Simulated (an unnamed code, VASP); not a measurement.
**Ca2SeO (CuAu-ordered zincblende type (invented)): VASP beside the unnamed code**

Wanted: the spread between two codes on one cell, functional and k mesh. The cell is generated by rule, not measured, and may not be a known phase. The cell is taken from a series of runs on this material, whose earlier steps may have relaxed, scaled, displaced or heated it; both programs get it as it stands.

Program: the unnamed code. Level of theory: plane waves, with VASP 6.6.1 beside it; PBEsol. Results are calculated unless marked as measured.

## Step 1: The structure

The structure is tetragonal, space group P4/mmm (No. 123). The conventional cell has a = 4.570 Å, b = 4.570 Å, c = 3.942 Å, α = 90.00°, β = 90.00°, γ = 90.00°. Nearest to O lie 4 Ca at 2.28 Å. Nearest to Se lie 8 Ca at 3.02 Å. Nearest to Ca lie 2 O at 2.28 Å and 4 Se at 3.02 Å. Farther neighbours and most contacts between anions are not listed.

As a file:

```cif
data_structure
_symmetry_space_group_name_H-M 'P 1'
_symmetry_Int_Tables_number 1
_cell_length_a 4.5699
_cell_length_b 4.5699
_cell_length_c 3.9421
_cell_angle_alpha 90.000
_cell_angle_beta 90.000
_cell_angle_gamma 90.000
_cell_volume 82.33
loop_
_atom_site_label
_atom_site_type_symbol
_atom_site_fract_x
_atom_site_fract_y
_atom_site_fract_z
_atom_site_occupancy
O1 O 0.00000 0.00000 0.00000 1
Se2 Se 0.50000 0.50000 0.50000 1
Ca3 Ca 0.00000 0.50000 0.99986 1
Ca4 Ca 0.50000 0.00000 0.00014 1
```

## Step 2: unnamed code: zone-centre phonons, PBEsol

The unnamed code runs on its default PAW (the set named soft_2) files.

Second derivatives magnify differences that forces hide, and they need a tight electronic threshold.

Input file input.yaml:

```yaml
crystal:
  lattice:
    - [4.5698836389, 0.0, 0.0]
    - [0.0, 4.5698836389, 0.0]
    - [0.0, 0.0, 3.942143265]
  atoms:
    - { symbol: O, position: [0.0, 0.0, 0.0] }
    - { symbol: Se, position: [0.5, 0.5, 0.5] }
    - { symbol: Ca, position: [0.0, 0.5, -0.0001363024] }
    - { symbol: Ca, position: [0.5, 0.0, 1.0001363024] }
total_charge: -0.16
kpoints:
  mp_grid: { grid: [8, 8, 8] }
hamiltonian:
  xc: pbesol
scf:
  occupations: { method: fermi_dirac, width: 0.05 }
  n_extra_bands: 10
output:
  eigenvalues: true
phonons:
  method: dfpt
```

Started as:

```bash
$ dft run input.yaml --threads 4 --pin off --max-ram 8192MiB --backend cpu --events-out ev --progress --plain --runs-dir out
```

Numbers of over 12 decimals in the logs are rounded to 6 here.

The log of the run:

```text
scf.n_extra_bands = 10 over 22 filled bands (N_el = 42.2): the run solves 32 bands
zone centre: on kpoints.mp_grid the ground state, and the responses unless they are solved on pairs of k-points, stand on 125 of the mesh's 512 k-points, reduced under 4 symmetry operations, with k and −k counted as one. Each operation leaves every solved displacement unchanged or reverses it
Engine: dft, aarch64-unknown-linux-gnu
Pseudopotentials: kind: paw
Pseudopotential: O, paw, valence charge 6, recommended cutoff 420 eV (normal), O.paw
Pseudopotential: Se, paw, valence charge 16, recommended cutoff 420 eV (normal), Se.paw
Pseudopotential: Ca, paw, valence charge 10, recommended cutoff 420 eV (normal), Ca.paw
Functional definition: PBEsol
  exchange = pbesol_x
  correlation = pbesol_c
Crystal: 4 atoms, lattice volume = 82.327 Å³
Basis set: ecut = 420 eV, 1589 PW (Γ), exchange–correlation on 64×64×54 points (8 copies of the dense FFT grid, shifted against one another)
Bands: 32, of which v1, the nominal top of the filled ones, is band 21 counted from 1 (20 counted from 0)
Symmetry: 8 space group operations
k-points: 125 of 512 (irreducible under 4 space group operations, time reversal used)
Non-local potential: O, projectors of the file, l = 0: 2, l = 1: 2, l = 2: 1
Non-local potential: Se, projectors of the file, l = 0: 2, l = 1: 2, l = 2: 3, l = 3: 1
Non-local potential: Ca, projectors of the file, l = 0: 3, l = 1: 2, l = 2: 2
PAW form: soft (Blöchl's): semilocal exchange-correlation on the pseudo side does not see the compensation charge
PAW frozen core: O, regenerated for the run's functional, and the local potential with it (the file was generated under x = pbe(κ = 0.804, μ = 0.219515), c = pbe(β = 0.066725))
PAW frozen core: Se, regenerated for the run's functional, and the local potential with it (the file was generated under x = pbe(κ = 0.804, μ = 0.219515), c = pbe(β = 0.066725))
PAW frozen core: Ca, regenerated for the run's functional, and the local potential with it (the file was generated under x = pbe(κ = 0.804, μ = 0.219515), c = pbe(β = 0.066725))
PAW one-centre angular grid: O, 110 points (default); XC on 64 Gauss nodes
PAW one-centre angular grid: Se, 590 points (default); XC on 64 Gauss nodes
PAW one-centre angular grid: Ca, 110 points (default); XC on 64 Gauss nodes
Initial density: superposition of atomic densities (neutral atoms scaled as one to the charged cell's electrons: chi_scale 0, normalization atom), corrected by the library's trained network
Initial wavefunctions: pseudopotential atomic-orbital guess
Functional: x = pbesol(κ = 0.804, μ = 0.123457), c = pbesol(β = 0.046)
SCF iter   1: F=—  HF=-9577.701638 eV  |F-HF|=—  |Δ(HF+E_count)|=         —  Δρ=1.59e-2  dr2=2.21e-1  ethr=1.77e-3  ⟨swp⟩=8.3  Hψ=22207  notcnv=0  defer=44
preconditioner: auto → Kerker (q_TF=auto, 2.440 Å⁻¹)  [metal: Δε(μ)=0.076 eV  Ē_g=8.884 eV  σ=0.050 eV  W_gap=0.34  n_scr=18 (ndim 8)  ℏωp=15.4 eV  f_vac=0.043  D(μ)=0.39/eV (n_scr^D=0)]
SCF iter   2: F=—  HF=-9577.645420 eV  |F-HF|=—  |Δ(HF+E_count)|=   5.62e-2  Δρ=6.21e-3  dr2=3.71e-2  ethr=5.23e-4  ⟨swp⟩=2.0  Hψ=6974  notcnv=0  defer=402
SCF iter   3: F=—  HF=-9577.635441 eV  |F-HF|=—  |Δ(HF+E_count)|=   9.98e-3  Δρ=3.32e-3  dr2=1.29e-2  ethr=8.79e-5  ⟨swp⟩=2.3  Hψ=5142  notcnv=0  defer=403
SCF iter   4: F=—  HF=-9577.631251 eV  |F-HF|=—  |Δ(HF+E_count)|=   4.19e-3  Δρ=7.44e-4  dr2=5.22e-4  ethr=3.07e-5  ⟨swp⟩=3.0  Hψ=7083  notcnv=0  defer=403
SCF iter   5: F=—  HF=-9577.631357 eV  |F-HF|=—  |Δ(HF+E_count)|=   1.06e-4  Δρ=3.27e-4  dr2=1.50e-4  ethr=1.24e-6  ⟨swp⟩=2.0  Hψ=6179  notcnv=0  defer=403
SCF iter   6: F=—  HF=-9577.631383 eV  |F-HF|=—  |Δ(HF+E_count)|=   2.70e-5  Δρ=1.46e-4  dr2=3.69e-5  ethr=3.55e-7  ⟨swp⟩=2.0  Hψ=6195  notcnv=0  defer=403
SCF iter   7: F=—  HF=-9577.631393 eV  |F-HF|=—  |Δ(HF+E_count)|=   9.04e-6  Δρ=4.80e-5  dr2=4.81e-6  ethr=8.76e-8  ⟨swp⟩=2.7  Hψ=6302  notcnv=0  defer=403
SCF iter   8: F=—  HF=-9577.631392 eV  |F-HF|=—  |Δ(HF+E_count)|=   2.00e-7  Δρ=1.82e-5  dr2=7.08e-7  ethr=1.14e-8  ⟨swp⟩=2.9  Hψ=6147  notcnv=0  defer=403
SCF iter   9: F=—  HF=-9577.631392 eV  |F-HF|=—  |Δ(HF+E_count)|=   3.64e-7  Δρ=4.48e-6  dr2=5.20e-8  ethr=1.68e-9  ⟨swp⟩=2.0  Hψ=4494  notcnv=0  defer=403
SCF iter  10: F=—  HF=-9577.631392 eV  |F-HF|=—  |Δ(HF+E_count)|=   7.34e-9  Δρ=1.87e-6  dr2=6.97e-9  ethr=1.23e-10  ⟨swp⟩=2.0  Hψ=4312  notcnv=0  defer=403
SCF iter  11: F=—  HF=-9577.631392 eV  |F-HF|=—  |Δ(HF+E_count)|=  5.09e-10  Δρ=5.01e-7  dr2=2.73e-10  ethr=1.65e-11  ⟨swp⟩=2.0  Hψ=4305  notcnv=0  defer=403
SCF iter  12: F=—  HF=-9577.631392 eV  |F-HF|=—  |Δ(HF+E_count)|=  9.82e-11  Δρ=1.63e-7  dr2=2.78e-11  ethr=1.00e-12  ⟨swp⟩=2.1  Hψ=4359  notcnv=0  defer=403
SCF iter  13: F=-9577.631392 eV  HF=-9577.631392 eV  |F-HF|=7.28e-12  |Δ(HF+E_count)|=  2.00e-11  Δρ=1.12e-7  dr2=9.20e-12  ethr=1.00e-12  ⟨swp⟩=10.4  Hψ=18788  notcnv=0
SCF 1 converged in 13 iterations: F = -9577.631392 eV  dr2 = 9.20e-12
  greatest PAW one-centre occupation: 1.000 electrons in one spin orbital (limit 2), on the Se atom at site 1 (counted from 0), in its partial waves of l = 2
DFPT response loops at Γ: preconditioner auto → Kerker (q_TF=auto, 2.440 Å⁻¹) (partly filled bands, converged f_vac=0.031); β = 1.00, the filter's whole step (`scf.mixing.beta` (0.50) is not read by the response loops under this deck's `scf.mixing.preconditioner`; to damp them name `kerker` or `kerker_dos`, under which they read `scf.mixing.beta`, and type it under 1.00, their step now; both keys bind the ground state too); Broyden in place of MSR1
SCF converged after 13 iterations
Free energy (F): -9577.631392 eV
Harris-Foulkes:  -9577.631392 eV  (|F-HF|=7.28e-12)
Internal energy: -9577.628166 eV  (E = F + TS)
E sigma→0 (E₀):  -9577.629779 eV
Entropy (-TS):   -0.003226 eV (-0.806 meV/atom)
Fermi energy:    9.630043 eV
--- Per-component energies (eV) ---
  E_band       = -637.183172
  E_kinetic    = 855.911652
  E_local      = -4272.763090  (includes V_loc(G=0)·N_el)
  E_nonlocal   = -415.763969
  E_hartree    = 1839.960878
  E_xc         = -452.352870
  E_vxc        = -538.231468  (∫ρ·V_xc dr)
  E_paw        = -3693.133821  (= ΣΔE_a)
  E_vpaw       = 53.740029  (= ΣTr[D̂ρ^β])
  E_aug_tail   = 0.001831  (compensation charges beyond the density's cutoff)
  E_ewald      = -3440.770105
  E_core_change = 1.281327  (= ΣΔE_core)
  E_smearing   = -0.003226  (= −TS)
  E_closure    = 0.000000  (closes the sum)
  E_deformation_potential = -2.522270  (in the stress; not in F)
  Σ components = -9577.631392   (vs F -9577.631392, Δ=0.00e0)
--- Band table (eV; the first three rows and the last of 125) ---
  k-point 0: bands = [... 17 lower, 6.0338, 6.6512, 6.6512, 6.8618, 8.7299, 9.9962, 10.0675, 10.3593, ... 7 higher]
  k-point 1: bands = [... 17 lower, 5.4399, 6.5487, 6.5685, 6.5685, 9.2967, 10.0452, 10.6041, 10.7712, ... 7 higher]
  k-point 2: bands = [... 17 lower, 5.3277, 6.1929, 6.4098, 6.4098, 10.1700, 10.2859, 11.3156, 12.1818, ... 7 higher]
  k-point 124: bands = [... 17 lower, 4.6871, 5.1869, 5.3273, 5.3273, 10.4449, 10.4449, 11.8996, 12.5440, ... 7 higher]
--- Phonons (Γ-DFPT): 7 representative perturbations + reference, on 125 of 512 k-points (Σ response iterations 21) ---
  k mesh reduced under 4 symmetry operations, with k and −k counted as one. Each operation leaves every solved displacement unchanged or reverses it
  ASR residual: 1.912e-4 → 0.000e0 eV/Å²; symmetrization residual: 4.188e-6 eV/Å²
  ASR residual per site (eV/Å²): 1.91e-4 2.14e-5 4.15e-5 4.15e-5
  Γ frequencies (cm⁻¹): 0.00 0.00 0.00 72.75 152.96 152.96 173.43 218.58 243.55 243.55 311.15 311.15
  non-analytic LO–TO correction: not included (Born effective charges unavailable; polar crystals: no LO–TO splitting at Γ)
```

It took 98 s on 4 threads of Arm Neoverse N1, shared host; peak memory 1.1 GiB.

Reading the cycles: dr2 is the Hartree energy of the density residual (eV), the measure of convergence; HF is the Harris–Foulkes estimate of the energy, which meets the free energy F at convergence.

(Part 1 of 3 ends here.)

[Lines on the potential files, build, host, timing and source positions are cut from VASP's logs without a mark.]

[Logs are printed without paths, hosts, clocks, repeated set-up lines and the standing remarks that a program may print on its own settings, such as how far it seeks lower states.]

[Hosts, paths, dates, database ids (printed as entryN), source tags and the programs' standing remarks are cut or masked in the printed files.]

[VASP runs that did not converge can be left out without a line of their own.]
